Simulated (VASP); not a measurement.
# BaGe (Cmcm) in VASP: vibrations by perturbation theory with PBEsol

Aim: the vibrations by perturbation theory of BaGe with PBEsol.

Everything below comes from runs of VASP 6.6.1. Logs are shortened: lines on timing, memory, paths and dates and some standing lists are left out, and cuts for length are marked.

## 1. The cell of the first run

It takes space group Cmcm (No. 63, orthorhombic). Conventional cell: a = 4.989 Å, b = 11.961 Å, c = 4.240 Å, α = 90.00°, β = 90.00°, γ = 90.00°. Ba (site symmetry m2m) has 7 Ge at 3.39 to 3.56 Å and 8 Ba at 3.92 to 4.24 Å within 4.5 Å. Within 3.6 Å of Ge (site symmetry m2m) lie 2 Ge at 2.62 Å and 7 Ba at 3.39 to 3.56 Å.

## 2. Vibrations by perturbation theory, PBEsol

Input file INCAR:

```
SYSTEM = BaGe
PREC = Accurate
ENCUT = 500
EDIFF = 1E-8
ISMEAR = 0
SIGMA = 0.15
LREAL = .FALSE.
LASPH = .TRUE.
NELM = 120
ALGO = Normal
ISIF = 2
LWAVE = .FALSE.
LCHARG = .FALSE.
GGA = PS
IBRION = 8
NSW = 1
GGA_COMPAT = .FALSE.
KPAR = 4
```

Input file KPOINTS:

```
Automatic mesh
0
G
  8 8 8
  0 0 0
```

Input file POSCAR:

```
BaGe
1.0
    2.4943254047     -5.9803409164      0.0000000000
    2.4943254047      5.9803409164      0.0000000000
    0.0000000000      0.0000000000      4.2397624969
Ba Ge
2 2
Direct
    0.8620175757      0.1379824243      0.2500000000
    0.1379824243      0.8620175757      0.7500000000
    0.5642561585      0.4357438415      0.2500000000
    0.4357438415      0.5642561585      0.7500000000
```

Potentials or basis: VASP PAW PBE potentials, release 64 (Ba_sv, Ge_d).

Run with:

```
cat potpaw_PBE.64/Ba_sv/POTCAR potpaw_PBE.64/Ge_d/POTCAR > POTCAR
mpirun -np 4 vasp_std > vasp.out
```

OUTCAR:

```text
SYSTEM = BaGe
   PREC = Accurate
   ENCUT = 500
   EDIFF = 1E-8
   ISMEAR = 0
   LREAL = .FALSE.
   LASPH = .TRUE.
   NELM = 120
   ISIF = 2
   GGA = PS
   IBRION = 8
   NSW = 1

 ion  position               nearest neighbor table
   1  0.862  0.138  0.250-   4 3.39   4 3.39   4 3.39   4 3.39   3 3.47   3 3.47   3 3.56   2 3.92
                             2 3.92   2 4.23   2 4.23   2 4.23   2 4.23
   2  0.138  0.862  0.750-   3 3.39   3 3.39   3 3.39   3 3.39   4 3.47   4 3.47   4 3.56   1 3.92
                             1 3.92   1 4.23   1 4.23   1 4.23   1 4.23
   3  0.564  0.436  0.250-   4 2.62   4 2.62   2 3.39   2 3.39   2 3.39   2 3.39   1 3.47   1 3.47
                             1 3.56
   4  0.436  0.564  0.750-   3 2.62   3 2.62   1 3.39   1 3.39   1 3.39   1 3.39   2 3.47   2 3.47
                             2 3.56

  LATTYP: Found a base centered orthorhombic cell.
 ALAT       =     4.9886508094
 B/A-ratio  =     2.3975784816
 C/A-ratio  =     0.8498815930

  Lattice vectors:

 A1 = (   2.4943254047,  -5.9803409164,   0.0000000000)
 A2 = (   2.4943254047,   5.9803409164,   0.0000000000)
 A3 = (   0.0000000000,   0.0000000000,   4.2397624969)

Analysis of symmetry for initial positions (statically):
=====================================================================
 Subroutine PRICEL returns:
 Original cell was already a primitive cell.

 Routine SETGRP: Setting up the symmetry group for a
 base centered orthorhombic supercell.

 Subroutine GETGRP returns: Found  8 space group operations
 (whereof  4 operations were pure point group operations)
 out of a pool of  8 trial point group operations.

The static configuration has the point symmetry C_2h.
 The point group associated with its full space group is D_2h.

Analysis of symmetry for dynamics (positions and initial velocities):
=====================================================================
 Subroutine PRICEL returns:
 Original cell was already a primitive cell.

 Routine SETGRP: Setting up the symmetry group for a
 base centered orthorhombic supercell.

 Subroutine GETGRP returns: Found  8 space group operations
 (whereof  4 operations were pure point group operations)
 out of a pool of  8 trial point group operations.

The dynamic configuration has the point symmetry C_2h.
 The point group associated with its full space group is D_2h.

 Subroutine INISYM returns: Found  8 space group operations
 (whereof  4 operations are pure point group operations),
 and found     1 'primitive' translations

----------------------------------------------------------------------------------------

                                     Primitive cell

  volume of cell :     126.4884

  direct lattice vectors                    reciprocal lattice vectors
     2.494325405 -5.980340916  0.000000000     0.200455000 -0.083607274  0.000000000
     2.494325405  5.980340916  0.000000000     0.200455000  0.083607274  0.000000000
     0.000000000  0.000000000  4.239762497     0.000000000  0.000000000  0.235862268

  length of vectors
     6.479671033  6.479671033  4.239762497     0.217192043  0.217192043  0.235862268

  position of ions in fractional coordinates (direct lattice)
     0.862017576  0.137982424  0.250000000
     0.137982424  0.862017576  0.750000000
     0.564256159  0.435743841  0.250000000
     0.435743841  0.564256159  0.750000000

  ion indices of the primitive-cell ions
   primitive index   ion index
                 1           1
                 2           2
                 3           3
                 4           4

----------------------------------------------------------------------------------------

 KPOINTS: Automatic mesh

Automatic generation of k-mesh.
 Grid dimensions read from file:
 generate k-points for:    8    8    8

 Generating k-lattice:
[... 84 lines left out ...]
  Fermi-wavevector in a.u.,A,eV,Ry     =   1.185237  2.239772 19.113271  1.404786
  Thomas-Fermi vector in A             =   2.321434
   LORBIT       =      0    0 simple, 1 ext, 2 COOP (PROOUT), +10 PAW based schemes
   GGA     = PS    functional components
   LHFCALC =     F    Hartree Fock is set to
   AEXX    =    0.0000 exact exchange contribution
   IVDW    =     0    specifies the selected vdW correction
   LEPSILON=     F    determine dielectric tensor
   LRPA    =     F    only Hartree local field effects (RPA)
 non-spin polarized calculation
 Gauss-broadening in eV      SIGMA  =   0.15
  energy-cutoff  :      500.00
  volume of cell :      126.49
 maximum number of plane-waves:      3236
   NGX = 23   NGY = 23   NGZ = 15

--------------------------------------- Ionic step        1  -------------------------------------------

 number of electron      47.9999998 magnetization

 Free energy of the ion-electron system (eV)
  ---------------------------------------------------
  ext. energy  EPLUGINS =         0.00000000
  ---------------------------------------------------
  free energy    TOTEN  =       -16.68525826 eV

  energy without entropy =      -16.67101556  energy(sigma->0) =      -16.67813691

 E-fermi :   3.7389     XC(G=0):  -9.4464

 val. band max:        3.7046154701   @ k =   0.3750   0.3750   0.0000
 cond. band min:       3.7451519242   @ k =  -0.2500   0.2500   0.3750
 fundamental gap:      0.0405364541
 Fermi energy:         3.7389454796

 k-point     1 :       0.0000    0.0000    0.0000
  band No.  band energies     occupation
      1     -24.3327      2.00000
      2     -24.2045      2.00000
      3     -20.3109      2.00000
      4     -20.2493      2.00000
      5     -20.2143      2.00000
      6     -20.2041      2.00000
[... 733 lines left out ...]
     27       5.3749      0.00000
     28       5.5444      0.00000

 [... further k-points ...]

------------------------ aborting loop because EDIFF is reached ----------------------------------------

  FORCE on cell =-STRESS in cart. coord.  units (eV):
  Direction    XX          YY          ZZ          XY          YZ          ZX
  --------------------------------------------------------------------------------------
  -------------------------------------------------------------------------------------
  Total        0.4324046      0.3855456      0.2751711      0.0000000      0.0000000      0.0000000
  in kB        5.4770949      4.8835511      3.4854816      0.0000000      0.0000000      0.0000000
  external PRESSURE =       4.6153759 kB  Pullay stress =       0.0000000 kB

 VOLUME and BASIS-vectors are now :
 -----------------------------------------------------------------------------
  energy-cutoff  :      500.00
  volume of cell :      126.49
      direct lattice vectors                 reciprocal lattice vectors
     2.494325405 -5.980340916  0.000000000     0.200455000 -0.083607274  0.000000000
     2.494325405  5.980340916  0.000000000     0.200455000  0.083607274  0.000000000
     0.000000000  0.000000000  4.239762497     0.000000000  0.000000000  0.235862268

 POSITION                                       TOTAL-FORCE (eV/Angst)
 -----------------------------------------------------------------------------------
      2.49433     -4.32998      1.05994         0.000000      0.070129      0.000000
      2.49433      4.32998      3.17982         0.000000     -0.070129     -0.000000
      2.49433     -0.76855      1.05994         0.000000      0.004255      0.000000
      2.49433      0.76855      3.17982         0.000000     -0.004255     -0.000000
 -----------------------------------------------------------------------------------
    total drift:                               -0.000000     -0.000000     -0.000000

  FREE ENERGIE OF THE ION-ELECTRON SYSTEM (eV)
  ---------------------------------------------------
  free  energy   TOTEN  =       -16.6852582617 eV

  energy  without entropy=      -16.6710155614  energy(sigma->0) =      -16.67813691

[... ionic steps 2 to 9 ...]

--------------------------------------- Ionic step       10  -------------------------------------------

------------------------ aborting loop because EDIFF is reached ----------------------------------------

--------------------------------------- Ionic step       11  -------------------------------------------

------------------------ aborting loop because EDIFF is reached ----------------------------------------

--------------------------------------- Ionic step       12  -------------------------------------------

 Free energy of the ion-electron system (eV)
  ---------------------------------------------------
  ---------------------------------------------------
  free energy    TOTEN  =        -0.19794295 eV

  energy without entropy =       -0.19794295

------------------------ aborting loop because EDIFF is reached ----------------------------------------

 INTERNAL STRAIN TENSOR  FOR ION    3  DIRECTION 3   (eV/Angst):
 -----------------------------------------------------------------------------
     0.01571  0.00000  0.00000
     0.00000  0.00945  4.73861
     0.00000  5.10476 -0.00496

 INTERNAL STRAIN TENSOR FOR ION    4 for displacements in x,y,z  (eV/Angst):
          X           Y           Z          XY          YZ          ZX
  --------------------------------------------------------------------------------
  x     0.00000     0.00000     0.00000    -0.81497     0.00000     0.00000
  y     1.61109    -5.11778    -1.68040     0.00000     0.00000     0.00000
  z     0.00000     0.00000     0.00000     0.00000    -5.10476     0.00000

 SECOND DERIVATIVES (NOT SYMMETRIZED)
 ------------------------------------
               1X          1Y          1Z          2X          2Y          2Z          3X          3Y          3Z          4X          4Y          4Z
  1X    -3.601724    0.000000    0.000000    0.859619    0.000000    0.000000    0.803843    0.000000    0.000000    1.938262    0.000000    0.000000
  1Y     0.000000   -3.183024    0.000000    0.000000    1.297496    0.000000    0.000000    1.320239    0.000000    0.000000    0.565289    0.000000
  1Z     0.000000    0.000000   -2.542221    0.000000   -0.000000    0.522143    0.000000    0.000000    0.077846    0.000000    0.000000    1.942231
  2X     0.859619    0.000000    0.000000   -3.601724    0.000000    0.000000    1.938262    0.000000    0.000000    0.803843    0.000000    0.000000
  2Y     0.000000    1.297496    0.000000    0.000000   -3.183024    0.000000    0.000000    0.565289    0.000000    0.000000    1.320239    0.000000
  2Z     0.000000   -0.000000    0.522143    0.000000    0.000000   -2.542221    0.000000    0.000000    1.942231    0.000000    0.000000    0.077846
  3X     0.804388    0.000000    0.000000    1.921425    0.000000    0.000000   -2.609792    0.000000    0.000000   -0.116021    0.000000    0.000000
  3Y     0.000000    1.340929    0.000000    0.000000    0.585653    0.000000    0.000000   -5.857985    0.000000    0.000000    3.931403    0.000000
  3Z     0.000000    0.000000    0.046875    0.000000    0.000000    1.964359    0.000000    0.000000   -5.681194    0.000000    0.000000    3.669960
  4X     1.921425    0.000000    0.000000    0.804388    0.000000    0.000000   -0.116021    0.000000    0.000000   -2.609792    0.000000    0.000000
  4Y     0.000000    0.585653    0.000000    0.000000    1.340929    0.000000    0.000000    3.931403    0.000000    0.000000   -5.857985    0.000000
  4Z     0.000000    0.000000    1.964359    0.000000    0.000000    0.046875    0.000000    0.000000    3.669960    0.000000    0.000000   -5.681194

 Eigenvectors and eigenvalues of the dynamical matrix
 ----------------------------------------------------

   1 f  =    5.752078 THz    36.141374 2PiTHz  191.868678 cm-1    23.788674 meV
             X         Y         Z           dx          dy          dz
      2.494325 -4.329977  1.059941     0.000000    0.051899    0.000000
      2.494325  4.329977  3.179822     0.000000   -0.051899   -0.000000
      2.494325 -0.768547  1.059941    -0.000000   -0.705200    0.000000
      2.494325  0.768547  3.179822    -0.000000    0.705200   -0.000000
[... 71 lines left out ...]
  12 f/i=    0.016015 THz     0.100627 2PiTHz    0.534212 cm-1     0.066234 meV
             X         Y         Z           dx          dy          dz
      2.494325 -4.329977  1.059941     0.000000   -0.574013    0.000000
      2.494325  4.329977  3.179822     0.000000   -0.574013    0.000000
      2.494325 -0.768547  1.059941     0.000000   -0.412927    0.000000
      2.494325  0.768547  3.179822     0.000000   -0.412927    0.000000

--------------------------------------------------------------------------------------------------------

 ELASTIC MODULI CONTR FROM IONIC RELAXATION (kBar)
 Direction    XX          YY          ZZ          XY          YZ          ZX
 --------------------------------------------------------------------------------
 XX         -60.8732    -13.9543    -40.6395     -0.0000     -0.0000      0.0000
 YY         -13.9543    -90.7776    -53.3037     -0.0000      0.0000      0.0000
 ZZ         -40.6395    -53.3037    -49.2247     -0.0000      0.0000      0.0000
 XY          -0.0000     -0.0000     -0.0000    -85.5552     -0.0000      0.0000
 YZ          -0.0000      0.0000      0.0000     -0.0000   -169.6144      0.0000
 ZX           0.0000      0.0000      0.0000      0.0000      0.0000      0.0000
 --------------------------------------------------------------------------------
```

Run time: 46 min. Hardware: 4 MPI ranks of Intel Xeon Platinum 8488C (Sapphire Rapids), shared host; peak memory 1.2 GiB.

Results:

| Item | Value |
| --- | --- |
| Highest phonon frequency at Γ | 192 cm⁻¹ |

Phonon frequencies in cm⁻¹ (negative: imaginary):
| q point | frequencies |
| --- | --- |
| (0.000, 0.000, 0.000) | -1 0 0 72 78 93 105 107 110 125 189 192 |

Caveat: the PAW data sets were made with another functional, which shifts forces and pressure a little; spin-orbit coupling is left out, which moves the levels of the heavy elements.
